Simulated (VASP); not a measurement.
VASP runs on MgI2 (atoms displaced from the space group 164 structure) share one base input (PBE GGA, plane waves, VASP's PBE PAW potentials (set 64)) and change the settings named in each case.

### INCAR
```
ALGO  =  Normal
EDIFF  =  1E-6
ENCUT  =  400
GGA  =  PE
ISIF  =  2
ISMEAR  =  0
LASPH  =  .True.
LCHARG  =  .False.
LMAXMIX  =  4
LREAL  =  .False.
LWAVE  =  .False.
NELM  =  100
PREC  =  Accurate
SIGMA  =  0.05
SYSTEM  =  MgI2
```

KPOINTS:
```
Automatic mesh
0
Gamma
6 6 3
0 0 0
```

### POSCAR
```
MgI2
13.8622460
  0.1501779726  -0.2639511664   0.0000000000
  0.1501779726   0.2639511664   0.0000000000
  0.0000000000   0.0000000000   0.5000000000
Mg I
1 2
Cartesian
  0.0000000000   0.0000000000   0.0000000000
  0.1501779726   0.0879838981   0.1210000000
  0.1536735151  -0.0879838981   0.3790000000
```

POTCAR, in this order: Mg I (PBE.64 set). Program: vasp_std.

```tsv
change	E(σ→0) (eV/atom)	largest force (eV/Å)	−TS (eV)
base run	-2.5690	0.115	0.0000
NELECT = 15.5	-2.8766	0.083	-0.0042
NELECT = 15.9	-2.6350	0.096	-0.0028
NELECT = 15.98	-2.5827	0.112	-0.0006
NELECT = 16.02	…	0.106	-0.0008
NELECT = 16.1	…	0.084	-0.0010
NELECT = 16.5	-1.6046	0.197	-0.0045
```

Complete the blanks.

- NELECT = 16.02, E(σ→0) (eV/atom): -2.5325
- NELECT = 16.1, E(σ→0) (eV/atom): -2.3852

Charged cells carry a uniform compensating background. Their total energies depend on the arbitrary zero of the average potential, so the fall in energy as electrons are removed doesn't mean that the charged crystal is more stable. At the small charges the added electrons or holes sit on only a few points of the 6 × 6 × 3 mesh, so −TS there reflects the mesh and the Gaussian smearing, not a physical entropy, and the forces aren't converged with the mesh either. Unless said otherwise, spin-orbit coupling is left out, though it shifts the bands of the heavy elements here.

Left out are runs that ran out of time, are held back, or changed the cell or the kind of run, fixed moments of cells without a moment, rows past the twelfth, gaps on odd meshes, pressures of charged cells and columns that move by less than the noise.

The compound is MgI2 in the 1T layered structure. The cell was not relaxed at this level, it is distorted from the ideal structure.
